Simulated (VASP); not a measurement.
Method: RPBE GGA, VASP's PBE PAW potentials (set 64) (plane waves; VASP).

VASP input:

### KPOINTS
```
Automatic mesh
0
Gamma
8 8 8
0 0 0
```

### INCAR
```
SYSTEM=EuS
PREC=Accurate; ENCUT=520; LREAL=F
LASPH=T
EDIFF=1E-7; NELM=100; ALGO=Normal
LMAXMIX=6
ISMEAR=0; SIGMA=0.05
GGA=RP
ISIF=2
LWAVE=F; LCHARG=F
```

### POSCAR
```
EuS
1
    0.0000000000     2.9775062566     2.9775062566
    2.9775062566     0.0000000000     2.9775062566
    2.9775062566     2.9775062566     0.0000000000
Eu S
1 1
Direct
  0.0000000000   0.0000000000   0.0000000000
  0.5000000000   0.5000000000   0.5000000000
```

POTCAR, in this order: Eu_2 S (PBE.64 set). Program: vasp_std.

What VASP printed:

File OUTCAR:
```
 ion  position               nearest neighbor table
   1  0.000  0.000  0.000-   2 2.98   2 2.98   2 2.98   2 2.98   2 2.98   2 2.98
   2  0.500  0.500  0.500-   1 2.98   1 2.98   1 2.98   1 2.98   1 2.98   1 2.98
  LATTYP: Found a face centered cubic cell.
 ALAT       =     5.9550125132
 Subroutine PRICEL returns:
 Original cell was already a primitive cell.
 Subroutine GETGRP returns: Found 48 space group operations
The static configuration has the point symmetry O_h .
The dynamic configuration has the point symmetry O_h .
 Subroutine INISYM returns: Found 48 space group operations
 Subroutine IBZKPT returns following result:
 Found     29 irreducible k-points:

 Following reciprocal coordinates:
            Coordinates               Weight
  0.000000  0.000000  0.000000      1.000000
  0.125000  0.000000  0.000000      8.000000
  0.250000  0.000000  0.000000      8.000000
  0.375000  0.000000  0.000000      8.000000
  0.500000  0.000000  0.000000      4.000000
  0.125000  0.125000  0.000000      6.000000
  0.250000  0.125000  0.000000     24.000000
  0.375000  0.125000  0.000000     24.000000
  0.500000  0.125000  0.000000     24.000000
...
```

**OSZICAR**
```
       N       E                     dE             d eps       ncg     rms          rms(c)
DAV:   1     0.724561767313E+02    0.72456E+02   -0.60710E+03   662   0.112E+03
DAV:   2    -0.327446625695E+01   -0.75731E+02   -0.70520E+02   939   0.287E+02
DAV:   3    -0.101152262509E+02   -0.68408E+01   -0.66828E+01  1016   0.673E+01
DAV:   4    -0.102454571191E+02   -0.13023E+00   -0.12994E+00  1076   0.814E+00
DAV:   5    -0.102473112230E+02   -0.18541E-02   -0.18528E-02  1023   0.825E-01    0.127E+01
DAV:   6    -0.994286324989E+01    0.30445E+00   -0.91692E-01  1017   0.571E+00    0.903E+00
DAV:   7    -0.997003355735E+01   -0.27170E-01   -0.19514E-01  1100   0.302E+00    0.320E+00
DAV:   8    -0.997932821761E+01   -0.92947E-02   -0.24919E-02   808   0.113E+00    0.129E-01
DAV:   9    -0.998045628035E+01   -0.11281E-02   -0.20092E-03   990   0.415E-01    0.178E-01
DAV:  10    -0.998126996933E+01   -0.81369E-03   -0.18207E-03   798   0.279E-01    0.108E-01
DAV:  11    -0.998124233348E+01    0.27636E-04   -0.30151E-04   883   0.117E-01    0.109E-02
DAV:  12    -0.998124566583E+01   -0.33323E-05   -0.15316E-05   925   0.322E-02    0.853E-03
DAV:  13    -0.998124659321E+01   -0.92738E-06   -0.20192E-06   920   0.115E-02    0.434E-03
DAV:  14    -0.998124675802E+01   -0.16482E-06   -0.71690E-07  1062   0.575E-03    0.913E-04
DAV:  15    -0.998124679737E+01   -0.39344E-07   -0.24344E-08   543   0.137E-03
   1 F= -.99812468E+01 E0= -.99812468E+01  d E =-.615708E-13
```

### OUTCAR
```
------------------------ aborting loop because EDIFF is reached ----------------------------------------
  FORCE on cell =-STRESS in cart. coord.  units (eV):
  Direction    XX          YY          ZZ          XY          YZ          ZX
  --------------------------------------------------------------------------------------
  Total        0.0003164      0.0003164      0.0003164      0.0000000     -0.0000000      0.0000000
  in kB        0.0096009      0.0096009      0.0096009      0.0000000     -0.0000000      0.0000000
  external PRESSURE =       0.0096009 kB  Pullay stress =       0.0000000 kB
  volume of cell :       52.79
      direct lattice vectors                 reciprocal lattice vectors
     0.000000000  2.977506257  2.977506257    -0.167925760  0.167925760  0.167925760
     2.977506257  0.000000000  2.977506257     0.167925760 -0.167925760  0.167925760
     2.977506257  2.977506257  0.000000000     0.167925760  0.167925760 -0.167925760
  FREE ENERGIE OF THE ION-ELECTRON SYSTEM (eV)
  ---------------------------------------------------
  free  energy   TOTEN  =        -9.9812467974 eV

  energy  without entropy=       -9.9812467974  energy(sigma->0) =       -9.98124680
```
(Selected blocks of OUTCAR.)

The 4f electrons are frozen in the core of the lanthanide potential, so 4f levels, which can set the real gap, and their magnetism are missing.

The compound is EuS in the rock salt structure. It was relaxed first.
